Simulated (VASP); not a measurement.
# SnGeTe3 (P3m1) in VASP: relaxation of cell and atoms with PBE

Aim: the relaxation of cell and atoms of SnGeTe3 with PBE.

All numbers are computed with VASP 6.6.1; they aren't measurements. Logs are shortened: lines on timing, memory, paths and dates and some standing lists are left out, and cuts for length are marked.

## (1) The structure

Symmetry: P3m1, No. 156, trigonal system. The conventional cell has a = 4.150 Å, b = 4.150 Å, c = 9.650 Å, α = 90.00°, β = 90.00°, γ = 120.00°. Sn (site symmetry 3m) is surrounded by 6 Te at 2.90 to 3.04 Å. Around Ge (site symmetry 3m) lie 6 Te at 2.94 Å. Te (site symmetry 3m) is surrounded by 3 Sn at 2.90 Å. Te (site symmetry 3m) has 3 Ge at 2.94 Å and 3 Sn at 3.04 Å as nearest neighbours. Te (site symmetry 3m) has 3 Ge at 2.94 Å as nearest neighbours.

The cell was built by a generator and needn't be a form met in nature.

## (2) Relaxation of cell and atoms, PBE

Contents of INCAR:

```
SYSTEM = SnGeTe3
PREC = Normal ; ENCUT = 520
EDIFF = 1E-4 ; ISMEAR = 0
SIGMA = 0.15 ; LREAL = .False.
LASPH = .True. ; NELM = 60
ALGO = Fast ; ISIF = 3
LWAVE = .False. ; LCHARG = .False.
GGA = PE ; IBRION = 2
NSW = 24 ; EDIFFG = -0.08
```

Contents of KPOINTS:

```
Automatic mesh
0
Gamma
  4 4 2
  0 0 0
```

Contents of POSCAR:

```
SnGeTe3
1.0
    4.1500000000      0.0000000000      0.0000000000
   -2.0750000000      3.5940054300      0.0000000000
    0.0000000000      0.0000000000      9.6500000000
Sn Ge Te
1 1 3
Direct
    0.0000000000      0.0000000000      0.3700000000
    0.3333333300      0.6666666700      0.0000000000
    0.3333333300      0.6666666700      0.5400000000
    0.6666666700      0.3333333300      0.1760000000
    0.0000000000      0.0000000000      0.8240000000
```

Potentials or basis: VASP PAW PBE potentials, release 64 (Sn_d, Ge_d, Te).

Run with:

```console
$ cat potpaw_PBE.64/Sn_d/POTCAR potpaw_PBE.64/Ge_d/POTCAR potpaw_PBE.64/Te/POTCAR > POTCAR
$ mpirun -np 1 vasp_std > vasp.out
```

OUTCAR:

```text
SYSTEM = SnGeTe3
   PREC = Normal
   ENCUT = 520
   EDIFF = 1E-4
   ISMEAR = 0
   LREAL = .False.
   LASPH = .True.
   NELM = 60
   ISIF = 3
   GGA = PE
   IBRION = 2
   NSW = 24
   EDIFFG = -0.08

 ion  position               nearest neighbor table
   1  0.000  0.000  0.370-   3 2.90   3 2.90   3 2.90   4 3.04   4 3.04   4 3.04
   2  0.333  0.667  0.000-   5 2.94   4 2.94   4 2.94   5 2.94   5 2.94   4 2.94
   3  0.333  0.667  0.540-   1 2.90   1 2.90   1 2.90   5 3.64   5 3.64   5 3.64
   4  0.667  0.333  0.176-   2 2.94   2 2.94   2 2.94   1 3.04   1 3.04   1 3.04
   5  0.000  0.000  0.824-   2 2.94   2 2.94   2 2.94   3 3.64   3 3.64   3 3.64

  LATTYP: Found a hexagonal cell.
 ALAT       =     4.1500000000
 C/A-ratio  =     2.3253012048

  Lattice vectors:

 A1 = (   4.1500000000,   0.0000000000,   0.0000000000)
 A2 = (  -2.0750000000,   3.5940054300,   0.0000000000)
 A3 = (   0.0000000000,   0.0000000000,   9.6500000000)

Analysis of symmetry for initial positions (statically):
=====================================================================
 Subroutine PRICEL returns:
 Original cell was already a primitive cell.

 Routine SETGRP: Setting up the symmetry group for a
 hexagonal supercell.

 Subroutine GETGRP returns: Found  6 space group operations
 (whereof  6 operations were pure point group operations)
 out of a pool of 24 trial point group operations.

The static configuration has the point symmetry C_3v.

Analysis of symmetry for dynamics (positions and initial velocities):
=====================================================================
 Subroutine PRICEL returns:
 Original cell was already a primitive cell.

 Routine SETGRP: Setting up the symmetry group for a
 hexagonal supercell.

 Subroutine GETGRP returns: Found  6 space group operations
 (whereof  6 operations were pure point group operations)
 out of a pool of 24 trial point group operations.

The dynamic configuration has the point symmetry C_3v.

 Subroutine INISYM returns: Found  6 space group operations
 (whereof  6 operations are pure point group operations),
 and found     1 'primitive' translations

----------------------------------------------------------------------------------------

                                     Primitive cell

  volume of cell :     143.9309

  direct lattice vectors                    reciprocal lattice vectors
     4.150000000  0.000000000  0.000000000     0.240963855  0.139120547  0.000000000
    -2.075000000  3.594005430  0.000000000     0.000000000  0.278241093  0.000000000
     0.000000000  0.000000000  9.650000000     0.000000000  0.000000000  0.103626943

  length of vectors
     4.150000000  4.150000004  9.650000000     0.278241094  0.278241093  0.103626943

  position of ions in fractional coordinates (direct lattice)
     0.000000000  0.000000000  0.370000000
     0.333333330  0.666666670  0.000000000
     0.333333330  0.666666670  0.540000000
     0.666666670  0.333333330  0.176000000
     0.000000000  0.000000000  0.824000000

  ion indices of the primitive-cell ions
   primitive index   ion index
                 1           1
                 2           2
                 3           3
                 4           4
                 5           5

----------------------------------------------------------------------------------------

 KPOINTS: Automatic mesh

Automatic generation of k-mesh.
 Grid dimensions read from file:
 generate k-points for:    4    4    2

 Generating k-lattice:

  Cartesian coordinates                     Fractional coordinates (reciprocal lattice)
     0.060240964  0.034780137  0.000000000     0.250000000  0.000000000  0.000000000
     0.000000000  0.069560273  0.000000000     0.000000000  0.250000000  0.000000000
     0.000000000  0.000000000  0.051813472     0.000000000  0.000000000  0.500000000

  Length of vectors
     0.069560273  0.069560273  0.051813472

  Shift w.r.t. Gamma in fractional coordinates (k-lattice)
     0.000000000  0.000000000  0.000000000

 Subroutine IBZKPT returns following result:
 ===========================================

 Found      8 irreducible k-points:

 Following reciprocal coordinates:
            Coordinates               Weight
  0.000000  0.000000  0.000000      1.000000
  0.250000 -0.000000  0.000000      6.000000
  0.500000 -0.000000  0.000000      3.000000
  0.250000  0.250000  0.000000      6.000000
  0.000000  0.000000  0.500000      1.000000
  0.250000 -0.000000  0.500000      6.000000
  0.500000 -0.000000  0.500000      3.000000
  0.250000  0.250000  0.500000      6.000000
   k-points           NKPTS =      8   k-points in BZ     NKDIM =      8   number of bands    NBANDS=     27
   number of dos      NEDOS =    301   number of ions     NIONS =      5
   total plane-waves  NPLWV =  31104
   dimension x,y,z NGX =    24 NGY =   24 NGZ =   54
   dimension x,y,z NGXF=    48 NGYF=   48 NGZF=  108
   ions per type =               1   1   3
   NGX,Y,Z   is equivalent  to a cutoff of   9.61,  9.61,  9.30 a.u.
   NGXF,Y,Z  is equivalent  to a cutoff of  19.23, 19.23, 18.61 a.u.
 SYSTEM =  SnGeTe3
   PREC   = normal    normal or accurate (medium, high low for compatibility)
   ISTART =      0    job   : 0-new  1-cont  2-samecut
   ICHARG =      2    charge: 1-file 2-atom 10-const
   ISPIN  =      1    spin polarized calculation?
   LNONCOLLINEAR =      F non collinear calculations
   LSORBIT =      F    spin-orbit coupling
   LASPH  =      T    aspherical Exc in radial PAW
   ENCUT  =  520.0 eV  38.22 Ry    6.18 a.u.   7.72  7.72 17.94*2*pi/ulx,y,z
   NELM   =     60;   NELMIN=  2; NELMDL= -5     # of ELM steps
   EDIFF  = 0.1E-03   stopping-criterion for ELM
   LREAL  =      F    real-space projection
   EDIFFG = -.8E-01   stopping-criterion for IOM
   NSW    =     24    number of steps for IOM
   IBRION =      2    ionic relax: 0-MD 1-quasi-New 2-CG
   NFREE  =      1    steps in history (QN), initial steepest desc. (CG)
   ISIF   =      3    stress and relaxation
   ISYM   =      2    0-nonsym 1-usesym 2-fastsym
   POTIM  = 0.5000    time-step for ionic-motion
   TEBEG  =    0.0;   TEEND  =   0.0 temperature during run
   PSTRESS=    0.0 pullay stress
   NELECT =      46.0000    total number of electrons
   NUPDOWN=      -1.0000    fix difference up-down
   EMIN   =  10.00;   EMAX   =-10.00  energy-range for DOS
   EFERMI =   0.00;   METHOD = LEGACY
   ISMEAR =     0;   SIGMA  =   0.15  broadening in eV -4-tet -1-fermi 0-gaus
   EFERMI_NEDOS =   21; number of points for ismear=-14 and -15
   IALGO  =     68    algorithm
   IMIX   =      4    mixing-type and parameters
     AMIX     =   0.40;   BMIX     =  1.00
     AMIX_MAG =   1.60;   BMIX_MAG =  1.00
  volume/ion in A,a.u.               =      28.79       194.26
  Fermi-wavevector in a.u.,A,eV,Ry     =   1.119290  2.115152 17.045525  1.252811
  Thomas-Fermi vector in A             =   2.255928
   LORBIT       =      0    0 simple, 1 ext, 2 COOP (PROOUT), +10 PAW based schemes
   GGA     = PE    functional components
   LHFCALC =     F    Hartree Fock is set to
   AEXX    =    0.0000 exact exchange contribution
   IVDW    =     0    specifies the selected vdW correction
   LEPSILON=     F    determine dielectric tensor
   LRPA    =     F    only Hartree local field effects (RPA)
 conjugate gradient relaxation of ions
 non-spin polarized calculation
 RMM-DIIS sequential band-by-band and
 Gauss-broadening in eV      SIGMA  =   0.15
  energy-cutoff  :      520.00
  volume of cell :      143.93
 maximum number of plane-waves:      3905
   NGX = 15   NGY = 15   NGZ = 35

--------------------------------------- Ionic step        1  -------------------------------------------

 number of electron      46.0000111 magnetization

 Free energy of the ion-electron system (eV)
  ---------------------------------------------------
  ext. energy  EPLUGINS =         0.00000000
  ---------------------------------------------------
  free energy    TOTEN  =       -18.05382296 eV

  energy without entropy =      -18.03325589  energy(sigma->0) =      -18.04353942

------------------------ aborting loop because EDIFF is reached ----------------------------------------

  FORCE on cell =-STRESS in cart. coord.  units (eV):
  Direction    XX          YY          ZZ          XY          YZ          ZX
  --------------------------------------------------------------------------------------
  -------------------------------------------------------------------------------------
  Total        2.9224225      2.9224225      1.7824673     -0.0000000      0.0000000      0.0000000
  in kB       32.5311519     32.5311519     19.8416604     -0.0000000      0.0000000      0.0000000
  external PRESSURE =      28.3013214 kB  Pullay stress =       0.0000000 kB
[... 98 lines left out ...]
  FREE ENERGIE OF THE ION-ELECTRON SYSTEM (eV)
  ---------------------------------------------------
  free  energy   TOTEN  =       -18.2041056483 eV

  energy  without entropy=      -18.1776082082  energy(sigma->0) =      -18.19085693

[... ionic steps 4 to 16 ...]

--------------------------------------- Ionic step       17  -------------------------------------------

 number of electron      45.9999981 magnetization

------------------------ aborting loop because EDIFF is reached ----------------------------------------

  FORCE on cell =-STRESS in cart. coord.  units (eV):
  Direction    XX          YY          ZZ          XY          YZ          ZX
  --------------------------------------------------------------------------------------
  -------------------------------------------------------------------------------------
  Total       -0.0481950     -0.0481950      0.1228140     -0.0000000      0.0000000     -0.0000000
  in kB       -0.5046001     -0.5046001      1.2858586     -0.0000000      0.0000000     -0.0000000
  external PRESSURE =       0.0922194 kB  Pullay stress =       0.0000000 kB
[... 63 lines left out ...]
  energy  without entropy=      -18.2481456240  energy(sigma->0) =      -18.26192189

--------------------------------------- Ionic step       19  -------------------------------------------

 number of electron      45.9999992 magnetization

 Free energy of the ion-electron system (eV)
  ---------------------------------------------------
  ext. energy  EPLUGINS =         0.00000000
  ---------------------------------------------------
  free energy    TOTEN  =       -18.27691114 eV

  energy without entropy =      -18.24945092  energy(sigma->0) =      -18.26318103

 E-fermi :   5.7511     XC(G=0):  -9.4033

 val. band max:        5.5004286514   @ k =   0.0000   0.0000   0.5000
 cond. band min:       5.8191092362   @ k =   0.2500   0.2500   0.0000
 fundamental gap:      0.3186805848
 Fermi energy:         5.7510548692

 k-point     1 :       0.0000    0.0000    0.0000
  band No.  band energies     occupation
      1     -18.8842      2.00000
      2     -18.8842      2.00000
      3     -18.8807      2.00000
      4     -18.8750      2.00000
      5     -18.8750      2.00000
      6     -15.7953      2.00000
[... 261 lines left out ...]
  FREE ENERGIE OF THE ION-ELECTRON SYSTEM (eV)
  ---------------------------------------------------
  free  energy   TOTEN  =       -18.2769111399 eV

  energy  without entropy=      -18.2494509247  energy(sigma->0) =      -18.26318103

 reached required accuracy - stopping structural energy minimisation
```

Wall time 2 min (1 thread of Intel Xeon Platinum 8488C (Sapphire Rapids), shared host); peak memory 0.2 GiB.

Results:

```
Free energy                            : -18.2769 eV
Relaxed volume                         : 30.59 Å³/atom
Relaxed cell                           : a = 4.264 Å, b = 4.264 Å, c = 9.713 Å, α = 90.00°, β = 90.00°, γ = 120.00°
Space group after relaxing (to 0.05 Å) : P3m1 (No. 156)
Energy gained by relaxing              : 44.6 meV/atom
Ionic steps                            : 19
Pressure after relaxing                : 0.2 GPa
Largest force after relaxing           : 0.073 eV/Å
Band gap on the k mesh                 : none (metal or under the smearing width)
```

Forces in eV/Å, atoms in the order of the input:
```
Sn   0.000  0.000 -0.031
Ge   0.000  0.000 -0.027
Te   0.000  0.000 -0.017
Te   0.000  0.000  0.073
Te   0.000  0.000  0.003
```

Stress tensor (GPa, compression positive):
```
0.16 0.00 0.00
0.00 0.16 0.00
0.00 0.00 0.25
```

Step by step:
| step | energy change (eV) | largest force (eV/Å) | pressure (GPa) | volume (Å³) |
| --- | --- | --- | --- | --- |
| 1 | 0.0000 | 1.1319 | 2.83 | 143.93 |
| 2 | -0.1507 | 0.7374 | -0.68 | 154.78 |
| 3 | -0.1503 | 0.7042 | -1.87 | 156.05 |
| 4 | -0.1509 | 0.7537 | -0.54 | 155.08 |
| 5 | -0.1508 | 0.7191 | -1.36 | 155.56 |
| 6 | -0.1509 | 0.7425 | -0.88 | 155.32 |
| 7 | -0.2055 | 0.3474 | -0.61 | 153.88 |
| 8 | -0.2188 | 0.1251 | -0.17 | 152.83 |
| 9 | -0.2188 | 0.1286 | -0.10 | 152.76 |
| 10 | -0.2198 | 0.0844 | 0.51 | 152.26 |
| 11 | -0.2197 | 0.1127 | 0.12 | 152.37 |
| 12 | -0.2198 | 0.0981 | 0.09 | 152.29 |
| 13 | -0.2198 | 0.1003 | 0.26 | 152.27 |
| 14 | -0.2214 | 0.0931 | -0.42 | 153.05 |
| 15 | -0.2212 | 0.1114 | 0.21 | 152.94 |
| 16 | -0.2213 | 0.0972 | 0.19 | 153.00 |
| 17 | -0.2213 | 0.0878 | 0.01 | 153.03 |
| 18 | -0.2219 | 0.0822 | 0.07 | 153.00 |
| 19 | -0.2231 | 0.0726 | 0.19 | 152.94 |

Final structure:
```cif
data_structure
_symmetry_space_group_name_H-M 'P 1'
_symmetry_Int_Tables_number 1
_cell_length_a 4.2640
_cell_length_b 4.2640
_cell_length_c 9.7131
_cell_angle_alpha 90.000
_cell_angle_beta 90.000
_cell_angle_gamma 120.000
_cell_volume 152.94
loop_
_atom_site_label
_atom_site_type_symbol
_atom_site_fract_x
_atom_site_fract_y
_atom_site_fract_z
_atom_site_occupancy
Sn1 Sn 0.00000 0.00000 0.36931 1
Ge1 Ge 0.33333 0.66667 0.98435 1
Te1 Te 0.33333 0.66667 0.54369 1
Te2 Te 0.66667 0.33333 0.17731 1
Te3 Te 0.00000 0.00000 0.83534 1
```

Caveat: the k mesh is coarse (spacing up to 0.44 Å⁻¹), so the values aren't converged; the relaxation stopped at a loose force limit of 0.08 eV/Å, so its end isn't a converged minimum. Spin-orbit coupling is left out, which matters for the levels of Te.
